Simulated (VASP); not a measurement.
Output of a VASP run:

### OSZICAR
```
       N       E                     dE             d eps       ncg     rms          rms(c)
DAV:   1     0.113840411607E+03    0.11384E+03   -0.84644E+03   910   0.121E+03
DAV:   2     0.135924693467E+01   -0.11248E+03   -0.10653E+03   990   0.277E+02
DAV:   3    -0.373633362070E+01   -0.50956E+01   -0.50660E+01  1095   0.609E+01
DAV:   4    -0.376719369588E+01   -0.30860E-01   -0.30855E-01   970   0.481E+00
DAV:   5    -0.376737322799E+01   -0.17953E-03   -0.17953E-03  1080   0.359E-01    0.641E+00
DAV:   6    -0.347823665810E+01    0.28914E+00   -0.60491E-01  1325   0.112E+01    0.514E+00
DAV:   7    -0.347235462159E+01    0.58820E-02   -0.11655E-01  1000   0.275E+00    0.240E+00
DAV:   8    -0.347327117773E+01   -0.91656E-03   -0.13266E-02   930   0.159E+00    0.194E-01
DAV:   9    -0.347335060179E+01   -0.79424E-04   -0.19189E-03  1075   0.639E-01    0.659E-02
DAV:  10    -0.347341974766E+01   -0.69146E-04   -0.21753E-04   945   0.197E-01    0.379E-02
DAV:  11    -0.347347151860E+01   -0.51771E-04   -0.13490E-04   925   0.112E-01    0.190E-02
DAV:  12    -0.347346790981E+01    0.36088E-05   -0.15508E-05  1060   0.587E-02    0.693E-03
DAV:  13    -0.347346896072E+01   -0.10509E-05   -0.29945E-06   935   0.116E-02    0.196E-03
DAV:  14    -0.347346917622E+01   -0.21550E-06   -0.68311E-07   739   0.609E-03
   1 F= -.34734692E+01 E0= -.34735601E+01  d E =-.347347E+01
```

### OUTCAR
```
------------------------ aborting loop because EDIFF is reached ----------------------------------------
  FORCE on cell =-STRESS in cart. coord.  units (eV):
  Direction    XX          YY          ZZ          XY          YZ          ZX
  --------------------------------------------------------------------------------------
  Total        0.0026433      0.0026433      0.0026433      0.0000000     -0.0000000      0.0000000
  in kB        0.0665931      0.0665931      0.0665931      0.0000000     -0.0000000      0.0000000
  external PRESSURE =       0.0665931 kB  Pullay stress =       0.0000000 kB
  volume of cell :       63.59
      direct lattice vectors                 reciprocal lattice vectors
     0.000000000  3.168084250  3.168084250    -0.157824086  0.157824086  0.157824086
     3.168084250  0.000000000  3.168084250     0.157824086 -0.157824086  0.157824086
     3.168084250  3.168084250  0.000000000     0.157824086  0.157824086 -0.157824086
  FREE ENERGIE OF THE ION-ELECTRON SYSTEM (eV)
  ---------------------------------------------------
  free  energy   TOTEN  =        -3.4734691762 eV

  energy  without entropy=       -3.4737419201  energy(sigma->0) =       -3.47356009

 reached required accuracy - stopping structural energy minimisation
```
(Selected blocks of OUTCAR.)

File POSCAR:
```
HgSe
1
   -0.0000000000     3.1680842503     3.1680842503
    3.1680842503    -0.0000000000     3.1680842503
    3.1680842503     3.1680842503    -0.0000000000
Hg Se
1 1
Direct
  0.0000000000   0.0000000000   0.0000000000
  0.2500000000   0.2500000000   0.2500000000
```

Q: Reconstruct the remaining input files.

A: Several could match; the one computed here: the input of the run itself, revPBE GGA, plane waves, VASP's PBE PAW potentials (set 64).

### INCAR
```
ALGO=Normal
EDIFF=1E-6
EDIFFG=-0.01
ENCUT=520
GGA=RE
IBRION=2
ISIF=3
ISMEAR=1
LASPH=.TRUE.
LCHARG=.FALSE.
LMAXMIX=6
LREAL=.FALSE.
LWAVE=.FALSE.
NELM=100
NSW=60
PREC=Accurate
SIGMA=0.1
SYSTEM=HgSe
```

**KPOINTS**
```
Automatic
0
gamma
9 9 9
0 0 0
```

POTCAR, in this order: Hg Se (PBE.64 set). Program: vasp_std.

The compound is HgSe in the zinc blende structure. It was relaxed first, which changed the volume by +13 %. The start is the result of an earlier pass.
